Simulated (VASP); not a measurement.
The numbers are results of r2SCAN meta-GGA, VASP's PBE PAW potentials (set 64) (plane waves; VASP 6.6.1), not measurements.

A VASP calculation is set up with these files.

INCAR:
```
SYSTEM=Pd
PREC=Accurate; ENCUT=480; LREAL=.FALSE.
LASPH=.TRUE.
EDIFF=1E-7; NELM=100; ALGO=Normal
LMAXMIX=4; LMIXTAU=.TRUE.
ISMEAR=1; SIGMA=0.1
METAGGA=R2SCAN
ISIF=2
LWAVE=.FALSE.; LCHARG=.FALSE.
```

**KPOINTS**
```
K-points
0
G
  14 14 14
0 0 0
```

POSCAR:
```
Pd
2.8216990
  0.0000000000   0.6931087353   0.7208330847
  0.7208330847   0.0000000000   0.7208330847
  0.7208330847   0.6931087353   0.0000000000
Pd
1
Direct
  0.0000000000   0.0000000000   0.0000000000
```

POTCAR, in this order: Pd (PBE.64 set). Program: vasp_std.

The resulting files:

OSZICAR:
```
       N       E                     dE             d eps       ncg     rms          rms(c)
DAV:   1     0.170704317002E+02    0.17070E+02   -0.50707E+03  4464   0.991E+02
DAV:   2    -0.257338146367E+02   -0.42804E+02   -0.41584E+02  4671   0.189E+02
DAV:   3    -0.260935600698E+02   -0.35975E+00   -0.35870E+00  5303   0.207E+01
DAV:   4    -0.260958465741E+02   -0.22865E-02   -0.22861E-02  5488   0.144E+00
DAV:   5    -0.260958802136E+02   -0.33640E-04   -0.33639E-04  5489   0.131E-01    0.701E+00
DAV:   6    -0.227368510121E+02    0.33590E+01   -0.75385E+00  4505   0.255E+01    0.399E+00
DAV:   7    -0.228902125881E+02   -0.15336E+00   -0.82536E-01  4594   0.659E+00    0.194E+00
DAV:   8    -0.228837332827E+02    0.64793E-02   -0.31338E-02  4492   0.152E+00    0.377E-01
DAV:   9    -0.228887012542E+02   -0.49680E-02   -0.76706E-03  4854   0.793E-01    0.173E-01
DAV:  10    -0.228890363405E+02   -0.33509E-03   -0.29338E-03  5087   0.476E-01    0.587E-02
DAV:  11    -0.228891687837E+02   -0.13244E-03   -0.11499E-03  4927   0.204E-01    0.708E-02
DAV:  12    -0.228891793176E+02   -0.10534E-04   -0.17076E-04  4589   0.114E-01    0.359E-02
DAV:  13    -0.228892153480E+02   -0.36030E-04   -0.19632E-04  4496   0.106E-01    0.351E-03
DAV:  14    -0.228892135222E+02    0.18257E-05   -0.57315E-06  4653   0.275E-02    0.250E-03
DAV:  15    -0.228892154064E+02   -0.18842E-05   -0.74202E-07  5363   0.656E-03    0.120E-03
DAV:  16    -0.228892137540E+02    0.16524E-05   -0.41791E-07  4502   0.649E-03    0.378E-04
DAV:  17    -0.228892141448E+02   -0.39071E-06   -0.20519E-08  2333   0.147E-03    0.263E-04
DAV:  18    -0.228892138042E+02    0.34058E-06   -0.16844E-08  2270   0.874E-04    0.591E-05
DAV:  19    -0.228892138720E+02   -0.67785E-07   -0.31088E-09  2265   0.484E-04
   1 F= -.22889214E+02 E0= -.22888913E+02  d E =-.901730E-03
```

File OUTCAR:
```
------------------------ aborting loop because EDIFF is reached ----------------------------------------
  FORCE on cell =-STRESS in cart. coord.  units (eV):
  Direction    XX          YY          ZZ          XY          YZ          ZX
  --------------------------------------------------------------------------------------
  Total       -1.1622283     -1.1036539     -1.1622283      0.0000000     -0.0000000      0.0000000
  in kB     -115.0718722   -109.2724356   -115.0718722      0.0000000     -0.0000000      0.0000000
  external PRESSURE =    -113.1387267 kB  Pullay stress =       0.0000000 kB
  volume of cell :       16.18
      direct lattice vectors                 reciprocal lattice vectors
     0.000000000  1.955744225  2.033973994    -0.245824185  0.255657153  0.245824185
     2.033973994  0.000000000  2.033973994     0.245824185 -0.255657153  0.245824185
     2.033973994  1.955744225  0.000000000     0.245824185  0.255657153 -0.245824185
 POSITION                                       TOTAL-FORCE (eV/Angst)
 -----------------------------------------------------------------------------------
      0.00000      0.00000      0.00000        -0.000000      0.000000      0.000000
 -----------------------------------------------------------------------------------
    total drift:                                0.000000      0.000000     -0.000000
  FREE ENERGIE OF THE ION-ELECTRON SYSTEM (eV)
  ---------------------------------------------------
  free  energy   TOTEN  =       -22.8892138720 eV

  energy  without entropy=      -22.8883121417  energy(sigma->0) =      -22.88891330
```
(Selected blocks of OUTCAR.)

The compound is Pd in the fcc structure. This cell was strained or had an atom moved on purpose.
